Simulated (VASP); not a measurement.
# PbAu2 (Fm-3m) in VASP: a series of runs

Runs on PbAu2. Level: PBE. Tasks: single point, relaxation of cell and atoms.

Program: VASP 6.6.1. These are calculated values, not measurements. Logs are shortened: lines on timing, memory, paths and dates and some standing lists are left out, and cuts for length are marked.

### 1 The cell of the first run

It takes space group Fm-3m (No. 225, cubic). Conventional cell: a = 6.955 Å, b = 6.955 Å, c = 6.955 Å, α = 90.00°, β = 90.00°, γ = 90.00°. Pb (site symmetry m-3m) has 8 Au at 3.01 Å within 4.0 Å. Within 4.0 Å of Au (site symmetry -43m) lie 4 Pb at 3.01 Å and 6 Au at 3.48 Å.

### 2 Single point, PBE

INCAR

```
SYSTEM = PbAu2
PREC = Accurate ; ENCUT = 500
EDIFF = 1E-6 ; ISMEAR = 1
SIGMA = 0.0234 ; LREAL = .FALSE.
LASPH = .TRUE. ; NELM = 120
ALGO = Normal ; ISIF = 2
LWAVE = .FALSE. ; LCHARG = .FALSE.
GGA = PE ; NBANDS = 25
GGA_COMPAT = .FALSE.
```

KPOINTS

```
Automatic mesh
0
G
  6 6 6
  0 0 0
```

POSCAR

```
PbAu2
1.0
    0.0000000000      3.4776820000      3.4776820000
    3.4776820000      0.0000000000      3.4776820000
    3.4776820000      3.4776820000      0.0000000000
Pb Au
1 2
Direct
    0.0000000000      0.0000000000      0.0000000000
    0.2500000000      0.2500000000      0.2500000000
    0.7500000000      0.7500000000      0.7500000000
```

Potentials or basis: VASP PAW PBE potentials, release 64 (Pb_d, Au).

Run with:

```
$ cat potpaw_PBE.64/Pb_d/POTCAR potpaw_PBE.64/Au/POTCAR > POTCAR
$ mpirun -np 1 vasp_std > vasp.out
```

OUTCAR:

```text
SYSTEM = PbAu2
   PREC = Accurate
   ENCUT = 500
   EDIFF = 1E-6
   ISMEAR = 1
   LREAL = .FALSE.
   LASPH = .TRUE.
   NELM = 120
   ISIF = 2
   GGA = PE

 ion  position               nearest neighbor table
   1  0.000  0.000  0.000-   2 3.01   3 3.01   3 3.01   3 3.01   3 3.01   2 3.01   2 3.01   2 3.01

   2  0.250  0.250  0.250-   1 3.01   1 3.01   1 3.01   1 3.01   3 3.48   3 3.48   3 3.48   3 3.48
                             3 3.48   3 3.48
   3  0.750  0.750  0.750-   1 3.01   1 3.01   1 3.01   1 3.01   2 3.48   2 3.48   2 3.48   2 3.48
                             2 3.48   2 3.48

  LATTYP: Found a face centered cubic cell.
 ALAT       =     6.9553640000

  Lattice vectors:

 A1 = (   0.0000000000,   3.4776820000,   3.4776820000)
 A2 = (   3.4776820000,   0.0000000000,   3.4776820000)
 A3 = (   3.4776820000,   3.4776820000,   0.0000000000)

Analysis of symmetry for initial positions (statically):
=====================================================================
 Subroutine PRICEL returns:
 Original cell was already a primitive cell.

 Routine SETGRP: Setting up the symmetry group for a
 face centered cubic supercell.

 Subroutine GETGRP returns: Found 48 space group operations
 (whereof 48 operations were pure point group operations)
 out of a pool of 48 trial point group operations.

The static configuration has the point symmetry O_h .

Analysis of symmetry for dynamics (positions and initial velocities):
=====================================================================
 Subroutine PRICEL returns:
 Original cell was already a primitive cell.

 Routine SETGRP: Setting up the symmetry group for a
 face centered cubic supercell.

 Subroutine GETGRP returns: Found 48 space group operations
 (whereof 48 operations were pure point group operations)
 out of a pool of 48 trial point group operations.

The dynamic configuration has the point symmetry O_h .

 Subroutine INISYM returns: Found 48 space group operations
 (whereof 48 operations are pure point group operations),
 and found     1 'primitive' translations

----------------------------------------------------------------------------------------

                                     Primitive cell

  volume of cell :      84.1201

  direct lattice vectors                    reciprocal lattice vectors
     0.000000000  3.477682000  3.477682000    -0.143773928  0.143773928  0.143773928
     3.477682000  0.000000000  3.477682000     0.143773928 -0.143773928  0.143773928
     3.477682000  3.477682000  0.000000000     0.143773928  0.143773928 -0.143773928

  length of vectors
     4.918185050  4.918185050  4.918185050     0.249023747  0.249023747  0.249023747

  position of ions in fractional coordinates (direct lattice)
     0.000000000  0.000000000  0.000000000
     0.250000000  0.250000000  0.250000000
     0.750000000  0.750000000  0.750000000

  ion indices of the primitive-cell ions
   primitive index   ion index
                 1           1
                 2           2
                 3           3

----------------------------------------------------------------------------------------

 KPOINTS: Automatic mesh

Automatic generation of k-mesh.
 Grid dimensions read from file:
 generate k-points for:    6    6    6

 Generating k-lattice:

  Cartesian coordinates                     Fractional coordinates (reciprocal lattice)
    -0.023962321  0.023962321  0.023962321     0.166666667  0.000000000  0.000000000
     0.023962321 -0.023962321  0.023962321     0.000000000  0.166666667  0.000000000
     0.023962321  0.023962321 -0.023962321     0.000000000  0.000000000  0.166666667

  Length of vectors
     0.041503958  0.041503958  0.041503958

  Shift w.r.t. Gamma in fractional coordinates (k-lattice)
     0.000000000  0.000000000  0.000000000

 Subroutine IBZKPT returns following result:
 ===========================================

 Found     16 irreducible k-points:

 Following reciprocal coordinates:
            Coordinates               Weight
  0.000000  0.000000  0.000000      1.000000
  0.166667  0.000000  0.000000      8.000000
  0.333333  0.000000  0.000000      8.000000
  0.500000  0.000000  0.000000      4.000000
  0.166667  0.166667  0.000000      6.000000
  0.333333  0.166667  0.000000     24.000000
[... 8 lines left out ...]
 -0.333333  0.333333  0.166667     24.000000
 -0.333333  0.500000  0.166667     12.000000
   k-points           NKPTS =     16   k-points in BZ     NKDIM =     16   number of bands    NBANDS=     25
   number of dos      NEDOS =    301   number of ions     NIONS =      3
   total plane-waves  NPLWV =  46656
   dimension x,y,z NGX =    36 NGY =   36 NGZ =   36
   dimension x,y,z NGXF=    72 NGYF=   72 NGZF=   72
   ions per type =               1   2
   NGX,Y,Z   is equivalent  to a cutoff of  12.17, 12.17, 12.17 a.u.
   NGXF,Y,Z  is equivalent  to a cutoff of  24.34, 24.34, 24.34 a.u.
 SYSTEM =  PbAu2
   PREC   = accura    normal or accurate (medium, high low for compatibility)
   ISTART =      0    job   : 0-new  1-cont  2-samecut
   ICHARG =      2    charge: 1-file 2-atom 10-const
   ISPIN  =      1    spin polarized calculation?
   LNONCOLLINEAR =      F non collinear calculations
   LSORBIT =      F    spin-orbit coupling
   LASPH  =      T    aspherical Exc in radial PAW
   ENCUT  =  500.0 eV  36.75 Ry    6.06 a.u.   8.97  8.97  8.97*2*pi/ulx,y,z
   NELM   =    120;   NELMIN=  2; NELMDL= -5     # of ELM steps
   EDIFF  = 0.1E-05   stopping-criterion for ELM
   LREAL  =      F    real-space projection
   EDIFFG = 0.1E-04   stopping-criterion for IOM
   NSW    =      0    number of steps for IOM
   IBRION =     -1    ionic relax: 0-MD 1-quasi-New 2-CG
   NFREE  =      0    steps in history (QN), initial steepest desc. (CG)
   ISIF   =      2    stress and relaxation
   ISYM   =      2    0-nonsym 1-usesym 2-fastsym
   POTIM  = 0.5000    time-step for ionic-motion
   TEBEG  =    0.0;   TEEND  =   0.0 temperature during run
   PSTRESS=    0.0 pullay stress
   NELECT =      36.0000    total number of electrons
   NUPDOWN=      -1.0000    fix difference up-down
   EMIN   =  10.00;   EMAX   =-10.00  energy-range for DOS
   EFERMI =   0.00;   METHOD = LEGACY
   ISMEAR =     1;   SIGMA  =   0.02  broadening in eV -4-tet -1-fermi 0-gaus
   EFERMI_NEDOS =   21; number of points for ismear=-14 and -15
   IALGO  =     38    algorithm
   IMIX   =      4    mixing-type and parameters
     AMIX     =   0.40;   BMIX     =  1.00
     AMIX_MAG =   1.60;   BMIX_MAG =  1.00
  volume/ion in A,a.u.               =      28.04       189.22
  Fermi-wavevector in a.u.,A,eV,Ry     =   1.233699  2.331353 20.708239  1.522013
  Thomas-Fermi vector in A             =   2.368419
   LORBIT       =      0    0 simple, 1 ext, 2 COOP (PROOUT), +10 PAW based schemes
   GGA     = PE    functional components
   LHFCALC =     F    Hartree Fock is set to
   AEXX    =    0.0000 exact exchange contribution
   IVDW    =     0    specifies the selected vdW correction
   LEPSILON=     F    determine dielectric tensor
   LRPA    =     F    only Hartree local field effects (RPA)
 non-spin polarized calculation
 Methfessel and Paxton  Order N= 1 SIGMA  =   0.02
  energy-cutoff  :      500.00
  volume of cell :       84.12
 maximum number of plane-waves:      2158
   NGX = 17   NGY = 17   NGZ = 17

 number of electron      35.9999991 magnetization

 Free energy of the ion-electron system (eV)
  ---------------------------------------------------
  ext. energy  EPLUGINS =         0.00000000
  ---------------------------------------------------
  free energy    TOTEN  =        -9.39228682 eV

  energy without entropy =       -9.39175594  energy(sigma->0) =       -9.39210986

 E-fermi :   4.9046     XC(G=0):  -9.9101

 val. band max:        4.8972801276   @ k =  -0.3333   0.3333   0.1667
 cond. band min:       5.0244480055   @ k =   0.5000   0.0000   0.0000
 fundamental gap:      0.1271678779
 Fermi energy:         4.9045795723

 k-point     1 :       0.0000    0.0000    0.0000
  band No.  band energies     occupation
      1     -11.6857      2.00000
      2     -11.6857      2.00000
      3     -11.6857      2.00000
      4     -11.6422      2.00000
      5     -11.6422      2.00000
      6      -4.6710      2.00000
[... 17 lines left out ...]
     24       8.9076      0.00000
     25      13.1471      0.00000

 k-point     2 :       0.1667    0.0000    0.0000
  band No.  band energies     occupation
      1     -11.6876      2.00000
      2     -11.6849      2.00000
      3     -11.6849      2.00000
      4     -11.6413      2.00000
      5     -11.6413      2.00000
      6      -4.4905      2.00000
[... 17 lines left out ...]
     24      10.7988      0.00000
     25      13.0653      0.00000

 k-point     3 :       0.3333    0.0000    0.0000
  band No.  band energies     occupation
      1     -11.6918      2.00000
      2     -11.6835      2.00000
      3     -11.6835      2.00000
      4     -11.6393      2.00000
      5     -11.6393      2.00000
      6      -4.0670      2.00000
[... 17 lines left out ...]
     24      11.3896      0.00000
     25      13.7024      0.00000

 k-point     4 :       0.5000    0.0000    0.0000
  band No.  band energies     occupation
      1     -11.6939      2.00000
      2     -11.6828      2.00000
      3     -11.6828      2.00000
      4     -11.6382      2.00000
      5     -11.6382      2.00000
      6      -3.8097      2.00000
[... 17 lines left out ...]
     24      13.2600      0.00000
     25      14.4064      0.00000
[... 253 lines left out ...]
 k-point    14 :       0.5000    0.3333    0.1667
  band No.  band energies     occupation
      1     -11.6941      2.00000
      2     -11.6845      2.00000
      3     -11.6806      2.00000
      4     -11.6411      2.00000
      5     -11.6354      2.00000
      6      -3.7692      2.00000
[... 17 lines left out ...]
     24      13.3212      0.00000
     25      13.9818      0.00000

 k-point    15 :      -0.3333    0.3333    0.1667
  band No.  band energies     occupation
      1     -11.6912      2.00000
      2     -11.6887      2.00000
      3     -11.6796      2.00000
      4     -11.6401      2.00000
      5     -11.6353      2.00000
      6      -3.5923      2.00000
[... 17 lines left out ...]
     24      13.0589      0.00000
     25      14.5996      0.00000

 k-point    16 :      -0.3333    0.5000    0.1667
  band No.  band energies     occupation
      1     -11.6969      2.00000
      2     -11.6845      2.00000
      3     -11.6782      2.00000
      4     -11.6417      2.00000
      5     -11.6332      2.00000
      6      -3.5111      2.00000
[... 17 lines left out ...]
     24      15.0301      0.00000
     25      15.3425      0.00000

------------------------ aborting loop because EDIFF is reached ----------------------------------------

  FORCE on cell =-STRESS in cart. coord.  units (eV):
  Direction    XX          YY          ZZ          XY          YZ          ZX
  --------------------------------------------------------------------------------------
  -------------------------------------------------------------------------------------
  Total       -1.3821349     -1.3821349     -1.3821349      0.0000000      0.0000000      0.0000000
  in kB      -26.3245773    -26.3245773    -26.3245773      0.0000000      0.0000000      0.0000000
  external PRESSURE =     -26.3245773 kB  Pullay stress =       0.0000000 kB

 VOLUME and BASIS-vectors are now :
 -----------------------------------------------------------------------------
  energy-cutoff  :      500.00
  volume of cell :       84.12
      direct lattice vectors                 reciprocal lattice vectors
     0.000000000  3.477682000  3.477682000    -0.143773928  0.143773928  0.143773928
     3.477682000  0.000000000  3.477682000     0.143773928 -0.143773928  0.143773928
     3.477682000  3.477682000  0.000000000     0.143773928  0.143773928 -0.143773928

 POSITION                                       TOTAL-FORCE (eV/Angst)
 -----------------------------------------------------------------------------------
      0.00000      0.00000      0.00000         0.000000      0.000000     -0.000000
      1.73884      1.73884      1.73884         0.000000      0.000000      0.000000
      5.21652      5.21652      5.21652        -0.000000     -0.000000     -0.000000
 -----------------------------------------------------------------------------------
    total drift:                                0.000000      0.000000      0.000000

  FREE ENERGIE OF THE ION-ELECTRON SYSTEM (eV)
  ---------------------------------------------------
  free  energy   TOTEN  =        -9.3922868220 eV

  energy  without entropy=       -9.3917559368  energy(sigma->0) =       -9.39210986
```

It took 53 s on 1 thread of Intel Xeon 8259CL, shared host; peak memory 0.21 GiB.

What came out:

| Item | Value |
| --- | --- |
| Free energy | -9.3923 eV |
| Pressure | -2.6 GPa |
| Band gap on the k mesh | zero (bands 18 and 19 overlap by 3.19 eV) |

Levels at points of the mesh, in eV from the Fermi level:
| k point | band 16 | band 17 | band 18 | band 19 | band 20 | band 21 |
| --- | --- | --- | --- | --- | --- | --- |
| (0.00, 0.00, 0.00) | -2.33 | -0.02 | 2.24 | 3.38 | 3.38 | 3.38 |
| (0.50, 0.00, 0.00) | -3.17 | -2.85 | 0.12 | 2.09 | 2.09 | 5.05 |
| (0.50, 0.50, 0.00) | -2.36 | -1.84 | -0.44 | -0.44 | 0.35 | 3.17 |

Caveat: spin-orbit coupling is left out, which moves the levels of the heavy elements.

### 3 Single point, PBE

This run uses another cell than the first one, of 26.43 Å³/atom.

INCAR

```
PREC     = Accurate       # precision mode
ENCUT    = 500            # plane-wave cutoff, eV
EDIFF    = 1E-6           # SCF threshold, eV
ISMEAR   = 1              # smearing method
SIGMA    = 0.0234         # smearing width, eV
LREAL    = F              # projectors in reciprocal space
LASPH    = T              # aspherical terms in the spheres
NELM     = 120            # most SCF steps
ALGO     = Normal         # electronic algorithm
ISIF     = 2              # what is computed and relaxed
LWAVE    = F              # write WAVECAR
LCHARG   = F              # write CHGCAR
GGA      = PE             # functional
NBANDS   = 25             # bands
GGA_COMPAT= F
```

KPOINTS

```
Automatic mesh
0
Gamma
  6 6 6
```

POSCAR

```
PbAu2
1.0
    0.0000000000      3.4097678540      3.4097678540
    3.4097678540      0.0000000000      3.4097678540
    3.4097678540      3.4097678540      0.0000000000
Pb Au
1 2
Direct
    0.0000000000      0.0000000000      0.0000000000
    0.2500000000      0.2500000000      0.2500000000
    0.7500000000      0.7500000000      0.7500000000
```

Potentials or basis: VASP PAW PBE potentials, release 64 (Pb_d, Au).

Run with:

```
$ cat potpaw_PBE.64/Pb_d/POTCAR potpaw_PBE.64/Au/POTCAR > POTCAR
$ mpirun -np 1 vasp_std > vasp.out
```

It took 31 s on 1 thread of Intel Xeon (Emerald Rapids), shared host; peak memory 0.21 GiB.

It converged, with:

```yaml
Free_energy: -9.4344 eV
Pressure: -0.1 GPa
Band_gap_on_the_k_mesh: zero (bands 18 and 19 overlap by 3.60 eV)
```

Levels at points of the mesh, in eV from the Fermi level:
| k point | band 15 | band 16 | band 17 | band 18 | band 19 | band 20 | band 21 | band 22 |
| --- | --- | --- | --- | --- | --- | --- | --- | --- |
| (0.00, 0.00, 0.00) | -2.34 | -2.34 | 0.30 | 2.53 | 3.65 | 3.65 | 3.65 | 4.10 |
| (0.50, 0.00, 0.00) | -3.27 | -3.27 | -2.91 | 0.39 | 2.26 | 2.26 | 5.27 | 5.44 |
| (0.50, 0.50, 0.00) | -2.87 | -2.37 | -1.81 | -0.51 | -0.51 | 0.54 | 3.35 | 8.85 |

Caveat: spin-orbit coupling is left out, which moves the levels of the heavy elements.

### 4 Relaxation of cell and atoms, PBE

INCAR

```
  ALGO = Normal
  EDIFF = 1E-7
  EDIFFG = -0.01
  ENCUT = 500
  GGA = PE
  GGA_COMPAT = F
  IBRION = 2
  ISIF = 3
  ISMEAR = 1
  LASPH = T
  LCHARG = F
  LREAL = F
  LWAVE = F
  NELM = 120
  NELMIN = 4
  NSW = 80
  PREC = Accurate
  SIGMA = 0.0234
```

KPOINTS

```
k-points
0
Gamma
  6 6 6
```

POSCAR

```
PbAu2
1.0
    0.0000000000      3.4776820000      3.4776820000
    3.4776820000      0.0000000000      3.4776820000
    3.4776820000      3.4776820000      0.0000000000
Pb Au
1 2
Direct
    0.0000000000      0.0000000000      0.0000000000
    0.2500000000      0.2500000000      0.2500000000
    0.7500000000      0.7500000000      0.7500000000
```

Run with:

```
$ cat potpaw_PBE.64/Pb_d/POTCAR potpaw_PBE.64/Au/POTCAR > POTCAR
$ mpirun -np 1 vasp_std > vasp.out
```

It took 75 s on 1 thread of Intel Xeon (Emerald Rapids), shared host; peak memory 0.23 GiB.

The run converged. Its results:

```yaml
Free_energy: -9.4368 eV
Relaxed_volume: 26.39 Å³/atom
Relaxed_cell: a = 4.820 Å, b = 4.820 Å, c = 4.820 Å, α = 60.00°, β = 60.00°, γ = 60.00°
Space_group_after_relaxing_to_0.1_Å: Fm-3m (No. 225)
Energy_gained_by_relaxing: 14.9 meV/atom
Ionic_steps: 3
Pressure_after_relaxing: 0.0 GPa
Band_gap_on_the_k_mesh: zero (bands 18 and 19 overlap by 3.61 eV)
```

Step by step:
```tsv
step	energy change (eV)	largest force (eV/Å)	pressure (GPa)	volume (Å³)
1	0.0000	0.0000	-2.62	84.12
2	-0.0440	0.0000	0.36	78.67
3	-0.0446	0.0000	0.01	79.17
```

Final structure:
```cif
data_structure
_symmetry_space_group_name_H-M 'P 1'
_symmetry_Int_Tables_number 1
_cell_length_a 4.8197
_cell_length_b 4.8197
_cell_length_c 4.8197
_cell_angle_alpha 60.000
_cell_angle_beta 60.000
_cell_angle_gamma 60.000
_cell_volume 79.17
loop_
_atom_site_label
_atom_site_type_symbol
_atom_site_fract_x
_atom_site_fract_y
_atom_site_fract_z
_atom_site_occupancy
Pb1 Pb 0.00000 0.00000 0.00000 1
Au1 Au 0.25000 0.25000 0.25000 1
Au2 Au 0.75000 0.75000 0.75000 1
```

Levels at points of the mesh, in eV from the Fermi level:
```tsv
k point	band 15	band 16	band 17	band 18	band 19	band 20	band 21	band 22
(0.00, 0.00, 0.00)	-2.34	-2.34	0.31	2.54	3.66	3.66	3.66	4.11
(0.50, 0.00, 0.00)	-3.27	-3.27	-2.92	0.40	2.27	2.27	5.28	5.44
(0.50, 0.50, 0.00)	-2.87	-2.37	-1.81	-0.52	-0.52	0.54	3.36	8.87
```

Caveat: spin-orbit coupling is left out, which moves the levels of the heavy elements.

### 5 Summary

| task | cell | gap on the mesh (eV) | pressure (GPa) |
| --- | --- | --- | --- |
| single point | a = 4.918 Å, angles 60.0°, 3 atoms | none | -2.6 |
| single point | a = 4.822 Å, angles 60.0°, 3 atoms | none | -0.1 |
| relaxation of cell and atoms | relaxed from a = 4.918 Å, angles 60.0°, 3 atoms | none | 0.0 |

Alike in all rows: level PBE; potentials or basis VASP PAW PBE potentials, release 64 (Pb_d, Au); no spin polarisation; k mesh 6 × 6 × 6; cutoff (eV) 500; smearing methfessel-paxton 0.0234 eV.

Caveats: spin-orbit coupling is left out, which moves the levels of the heavy elements.

Total energies depend on the potentials used, so only differences within one code and one set of settings carry meaning.

The gap in the log of VASP goes by the Fermi energy; the results here count the filled bands.